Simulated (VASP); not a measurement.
OSZICAR of a VASP run on C (graphite):

### OSZICAR
```
...
DAV:  14    -0.424004778146E+02   -0.50550E-03   -0.80866E-04   684   0.303E-01    0.639E-02
DAV:  15    -0.424006773653E+02   -0.19955E-03   -0.11435E-04   664   0.136E-01    0.293E-02
DAV:  16    -0.424007102509E+02   -0.32886E-04   -0.19004E-05   724   0.500E-02    0.203E-02
DAV:  17    -0.424007049168E+02    0.53341E-05   -0.58622E-06   696   0.316E-02    0.392E-03
DAV:  18    -0.424007242768E+02   -0.19360E-04   -0.62117E-06   688   0.325E-02    0.203E-03
DAV:  19    -0.424007248438E+02   -0.56699E-06   -0.45976E-07   468   0.103E-02
   1 F= -.42400725E+02 E0= -.42400035E+02  d E =-.424007E+02
       N       E                     dE             d eps       ncg     rms          rms(c)
DAV:   1    -0.423965816237E+02    0.41427E-02   -0.11679E-01   648   0.357E+00    0.316E-01
DAV:   2    -0.423983502511E+02   -0.17686E-02   -0.15894E-03   696   0.412E-01    0.194E-01
DAV:   3    -0.423973539984E+02    0.99625E-03   -0.48601E-03   660   0.493E-01    0.598E-02
DAV:   4    -0.423985386074E+02   -0.11846E-02   -0.46421E-04   636   0.171E-01    0.334E-02
DAV:   5    -0.423982546529E+02    0.28395E-03   -0.47461E-05   688   0.691E-02    0.375E-02
DAV:   6    -0.423985149981E+02   -0.26035E-03   -0.25448E-04   684   0.147E-01    0.778E-03
DAV:   7    -0.423986477283E+02   -0.13273E-03   -0.33578E-05   624   0.743E-02    0.615E-03
DAV:   8    -0.423986486727E+02   -0.94437E-06   -0.53846E-07   504   0.775E-03
   2 F= -.42398649E+02 E0= -.42397958E+02  d E =0.207617E-02
       N       E                     dE             d eps       ncg     rms          rms(c)
DAV:   1    -0.424011051597E+02   -0.24574E-02   -0.45745E-02   648   0.224E+00    0.199E-01
DAV:   2    -0.424017872759E+02   -0.68212E-03   -0.67206E-04   684   0.272E-01    0.123E-01
DAV:   3    -0.424015213051E+02    0.26597E-03   -0.18452E-03   660   0.306E-01    0.377E-02
DAV:   4    -0.424019170672E+02   -0.39576E-03   -0.18132E-04   636   0.107E-01    0.191E-02
DAV:   5    -0.424017962239E+02    0.12084E-03   -0.26164E-05   688   0.505E-02    0.225E-02
DAV:   6    -0.424018895998E+02   -0.93376E-04   -0.10107E-04   680   0.932E-02    0.377E-03
DAV:   7    -0.424019398397E+02   -0.50240E-04   -0.10327E-05   616   0.412E-02    0.252E-03
DAV:   8    -0.424019398048E+02    0.34867E-07   -0.12246E-07   460   0.371E-03
   3 F= -.42401940E+02 E0= -.42401250E+02  d E =-.121496E-02
       N       E                     dE             d eps       ncg     rms          rms(c)
DAV:   1    -0.424054430497E+02   -0.35032E-02   -0.91430E-02   576   0.247E+00    0.196E-01
DAV:   2    -0.424038378116E+02    0.16052E-02   -0.23754E-03   576   0.381E-01    0.108E-01
DAV:   3    -0.424031481947E+02    0.68962E-03   -0.20654E-03   680   0.331E-01    0.285E-02
DAV:   4    -0.424032395346E+02   -0.91340E-04   -0.53017E-05   632   0.714E-02    0.272E-02
DAV:   5    -0.424028428281E+02    0.39671E-03   -0.91213E-05   592   0.123E-01    0.721E-03
DAV:   6    -0.424032609443E+02   -0.41812E-03   -0.12378E-04   648   0.142E-01    0.748E-03
DAV:   7    -0.424032619592E+02   -0.10149E-05   -0.19511E-06   628   0.133E-02    0.633E-03
DAV:   8    -0.424032585626E+02    0.33966E-05   -0.11194E-06   552   0.118E-02    0.129E-03
DAV:   9    -0.424032634591E+02   -0.48965E-05   -0.32443E-06   620   0.162E-02    0.425E-03
DAV:  10    -0.424032634492E+02    0.99149E-08   -0.25800E-07   352   0.492E-03
   4 F= -.42403263E+02 E0= -.42402573E+02  d E =-.132364E-02
       N       E                     dE             d eps       ncg     rms          rms(c)
DAV:   1    -0.424264343169E+02   -0.23171E-01   -0.80882E-01   584   0.732E+00    0.581E-01
DAV:   2    -0.424121586636E+02    0.14276E-01   -0.20881E-02   584   0.113E+00    0.320E-01
DAV:   3    -0.424057778647E+02    0.63808E-02   -0.18778E-02   672   0.997E-01    0.866E-02
DAV:   4    -0.424066915404E+02   -0.91368E-03   -0.49636E-04   616   0.214E-01    0.830E-02
DAV:   5    -0.424021330727E+02    0.45585E-02   -0.78879E-04   588   0.375E-01    0.249E-02
DAV:   6    -0.424069501649E+02   -0.48171E-02   -0.11751E-03   616   0.442E-01    0.233E-02
DAV:   7    -0.424069558199E+02   -0.56550E-05   -0.20778E-05   720   0.430E-02    0.209E-02
DAV:   8    -0.424069415285E+02    0.14291E-04   -0.84182E-06   672   0.336E-02    0.338E-03
DAV:   9    -0.424069676450E+02   -0.26116E-04   -0.25913E-05   604   0.462E-02    0.144E-02
DAV:  10    -0.424069714733E+02   -0.38283E-05   -0.31440E-06   680   0.168E-02    0.636E-03
DAV:  11    -0.424069715960E+02   -0.12274E-06   -0.94817E-08   384   0.313E-03
   5 F= -.42406972E+02 E0= -.42406279E+02  d E =-.503179E-02
       N       E                     dE             d eps       ncg     rms          rms(c)
DAV:   1    -0.424890470934E+02   -0.82076E-01   -0.31180E+00   584   0.143E+01    0.113E+00
DAV:   2    -0.424342165306E+02    0.54831E-01   -0.81362E-02   584   0.222E+00    0.632E-01
DAV:   3    -0.424068041437E+02    0.27412E-01   -0.76761E-02   664   0.200E+00    0.178E-01
DAV:   4    -0.424118320785E+02   -0.50279E-02   -0.22362E-03   600   0.444E-01    0.171E-01
DAV:   5    -0.423982685929E+02    0.13563E-01   -0.21493E-03   592   0.598E-01    0.680E-02
DAV:   6    -0.424131635523E+02   -0.14895E-01   -0.43570E-03   616   0.795E-01    0.498E-02
DAV:   7    -0.424131938341E+02   -0.30282E-04   -0.90153E-05   692   0.890E-02    0.507E-02
DAV:   8    -0.424131965372E+02   -0.27031E-05   -0.27712E-05   648   0.624E-02    0.667E-03
DAV:   9    -0.424132733086E+02   -0.76771E-04   -0.93949E-05   632   0.843E-02    0.323E-02
DAV:  10    -0.424132906622E+02   -0.17354E-04   -0.11933E-05   684   0.328E-02    0.141E-02
DAV:  11    -0.424132910628E+02   -0.40064E-06   -0.31684E-07   476   0.590E-03
   6 F= -.42413291E+02 E0= -.42412597E+02  d E =-.113513E-01
       N       E                     dE             d eps       ncg     rms          rms(c)
DAV:   1    -0.427076896381E+02   -0.29440E+00   -0.11579E+01   592   0.273E+01    0.216E+00
DAV:   2    -0.425063494123E+02    0.20134E+00   -0.30897E-01   584   0.432E+00    0.123E+00
DAV:   3    -0.424075118612E+02    0.98838E-01   -0.33357E-01   660   0.404E+00    0.378E-01
DAV:   4    -0.424115939743E+02   -0.40821E-02   -0.15914E-02   584   0.102E+00    0.349E-01
DAV:   5    -0.423959718395E+02    0.15622E-01   -0.16752E-03   616   0.506E-01    0.296E-01
DAV:   6    -0.424154194803E+02   -0.19448E-01   -0.12903E-02   636   0.128E+00    0.815E-02
DAV:   7    -0.424212108751E+02   -0.57914E-02   -0.18679E-03   628   0.525E-01    0.120E-01
DAV:   8    -0.424214188557E+02   -0.20798E-03   -0.95946E-05   704   0.872E-02    0.756E-02
DAV:   9    -0.424214227092E+02   -0.38535E-05   -0.10108E-04   616   0.972E-02    0.164E-02
DAV:  10    -0.424214640705E+02   -0.41361E-04   -0.88402E-06   664   0.310E-02    0.107E-02
DAV:  11    -0.424214669067E+02   -0.28362E-05   -0.38407E-06   624   0.194E-02    0.371E-03
DAV:  12    -0.424214710689E+02   -0.41622E-05   -0.16616E-06   624   0.161E-02    0.164E-03
DAV:  13    -0.424214715441E+02   -0.47518E-06   -0.45212E-08   392   0.256E-03
   7 F= -.42421472E+02 E0= -.42420774E+02  d E =-.195317E-01
       N       E                     dE             d eps       ncg     rms          rms(c)
DAV:   1    -0.434304779237E+02   -0.10090E+01   -0.40098E+01   600   0.501E+01    0.393E+00
DAV:   2    -0.427540372150E+02    0.67644E+00   -0.11274E+00   596   0.826E+00    0.232E+00
DAV:   3    -0.423416939806E+02    0.41234E+00   -0.13257E+00   656   0.796E+00    0.830E-01
DAV:   4    -0.423899834909E+02   -0.48290E-01   -0.51871E-02   592   0.184E+00    0.686E-01
DAV:   5    -0.423676963612E+02    0.22287E-01   -0.71414E-03   664   0.951E-01    0.423E-01
DAV:   6    -0.424059571664E+02   -0.38261E-01   -0.31118E-02   604   0.195E+00    0.207E-01
DAV:   7    -0.424113064460E+02   -0.53493E-02   -0.17155E-03   656   0.466E-01    0.225E-01
DAV:   8    -0.424106792155E+02    0.62723E-03   -0.26411E-04   644   0.174E-01    0.618E-02
DAV:   9    -0.424113823531E+02   -0.70314E-03   -0.79623E-04   616   0.242E-01    0.364E-02
DAV:  10    -0.424115463443E+02   -0.16399E-03   -0.54946E-05   628   0.771E-02    0.201E-02
DAV:  11    -0.424115648491E+02   -0.18505E-04   -0.35517E-06   640   0.197E-02    0.117E-02
DAV:  12    -0.424115759934E+02   -0.11144E-04   -0.58516E-06   616   0.272E-02    0.457E-03
DAV:  13    -0.424115769899E+02   -0.99648E-06   -0.50229E-07   464   0.825E-03
   8 F= -.42411577E+02 E0= -.42410770E+02  d E =-.963719E-02
       N       E                     dE             d eps       ncg     rms          rms(c)
DAV:   1    -0.430430105367E+02   -0.63143E+00   -0.25376E+01   584   0.421E+01    0.336E+00
DAV:   2    -0.425873184420E+02    0.45569E+00   -0.66447E-01   576   0.631E+00    0.178E+00
DAV:   3    -0.424002796330E+02    0.18704E+00   -0.50103E-01   608   0.533E+00    0.485E-01
DAV:   4    -0.424226137397E+02   -0.22334E-01   -0.27870E-02   644   0.166E+00    0.403E-01
DAV:   5    -0.423709065061E+02    0.51707E-01   -0.42742E-02   584   0.234E+00    0.298E-01
DAV:   6    -0.424225255377E+02   -0.51619E-01   -0.31131E-02   600   0.207E+00    0.726E-02
DAV:   7    -0.424226546509E+02   -0.12911E-03   -0.46674E-04   680   0.194E-01    0.559E-02
DAV:   8    -0.424226127558E+02    0.41895E-04   -0.97382E-05   660   0.113E-01    0.379E-02
DAV:   9    -0.424226646448E+02   -0.51889E-04   -0.42283E-04   596   0.167E-01    0.153E-02
DAV:  10    -0.424227883014E+02   -0.12366E-03   -0.55166E-05   636   0.685E-02    0.127E-02
DAV:  11    -0.424227867747E+02    0.15268E-05   -0.17828E-06   568   0.159E-02    0.756E-03
DAV:  12    -0.424227882762E+02   -0.15015E-05   -0.78222E-07   440   0.107E-02    0.135E-03
DAV:  13    -0.424227885971E+02   -0.32098E-06   -0.11444E-07   416   0.463E-03
   9 F= -.42422789E+02 E0= -.42422086E+02  d E =-.208488E-01
```

Q: Which electronic solver shows in the log?

A: It is blocked Davidson (ALGO = Normal, or the opening steps of other solvers). The INCAR had ALGO = Normal.

Q: Can the final energy be trusted as converged?

A: The calculation finished and met its thresholds. It stopped with EDIFF = 1E-6, NELM = 100, NSW = 60 and EDIFFG = -0.02 after 9 ionic steps (TPSS meta-GGA, plane waves, VASP's PBE PAW potentials (set 64)). Energy and stress use the plane-wave basis of the starting cell. Without a dispersion term in the relaxation, distances and binding between the weakly bound layers, chains or molecules are unreliable, and so is what depends on them.

The compound is C in the graphite structure. This run relaxes it. Symmetry was kept, so distortions that lower it aren't found. The k-mesh is coarse (spacing up to 0.33 per Å, 2π included), so the numbers may not be converged in it. The start is the result of an earlier pass.
